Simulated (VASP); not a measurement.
Write the native input for VASP 6.6.1 that does the following.

| Property | Result |
| --- | --- |
| Task | relaxation of cell and atoms |
| Functional | r2SCAN |
| Dispersion | rVV10 |
| Potentials or basis | VASP PAW PBE potentials, release 64 (Cr_pv) |
| Cutoff | 600 eV |
| k mesh | 20 × 20 × 20 |
| Occupations | methfessel-paxton, width 0.1 eV |
| Spin | no spin polarisation |
| Further INCAR settings | ALGO = Normal; EDIFF = 1e-06; IBRION = 2; EDIFFG = -0.005; NSW = 40; ISIF = 3 |

The structure of Cr lies in POSCAR:

```
Cr
1.0
   -1.4000000000      1.4000000000      1.4000000000
    1.4000000000     -1.4000000000      1.4000000000
    1.4000000000      1.4000000000     -1.4000000000
Cr
1
Direct
    0.0000000000      0.0000000000      0.0000000000
```

The cell was built by a generator and needn't be a form met in nature.

The input as run:

INCAR

```
SYSTEM = Cr
ALGO     = Normal         ! electronic algorithm
BPARAM   = 11.95        
CPARAM   = 0.0093       
EDIFF    = 1E-6           ! SCF threshold, eV
EDIFFG   = -0.005         ! ionic threshold
ENCUT    = 600            ! plane-wave cutoff, eV
IBRION   = 2              ! ionic algorithm
ISIF     = 3              ! what is computed and relaxed
ISMEAR   = 1              ! smearing method
IVDW_NL  = 2            
LASPH    = .TRUE.         ! aspherical terms in the spheres
LCHARG   = .FALSE.        ! write CHGCAR
LMIXTAU  = .TRUE.       
LREAL    = .FALSE.        ! projectors in reciprocal space
LUSE_VDW = .TRUE.       
LWAVE    = .FALSE.        ! write WAVECAR
METAGGA  = R2SCAN         ! meta-GGA
NELM     = 120            ! most SCF steps
NSW      = 40             ! ionic steps
PREC     = Accurate       ! precision mode
SIGMA    = 0.1            ! smearing width, eV
```

KPOINTS

```
k-points
0
G
  20 20 20
  0 0 0
```

Potentials or basis: VASP PAW PBE potentials, release 64 (Cr_pv).

Command:

```bash
$ cat potpaw_PBE.64/Cr_pv/POTCAR > POTCAR
$ mpirun -np 1 vasp_std > vasp.out
```

Results of the run:

- Relaxed volume: 11.27 Å³/atom
- Relaxed cell: a = 2.446 Å, b = 2.446 Å, c = 2.446 Å, α = 109.47°, β = 109.47°, γ = 109.47°
- Space group after relaxing (to 0.05 Å): Im-3m (No. 229)
- Energy gained by relaxing: 7.1 meV/atom
- Ionic steps: 4
- Pressure after relaxing: 0.0 GPa
- Band gap on the k mesh: none (metal or under the smearing width)

Caveat: the PAW data sets were made with another functional, which shifts forces and pressure a little; the run has no spin polarisation.

Run time: 5 min on 1 thread of AMD EPYC 9R45 (Zen 5) (shared host), peak memory 0.17 GiB.
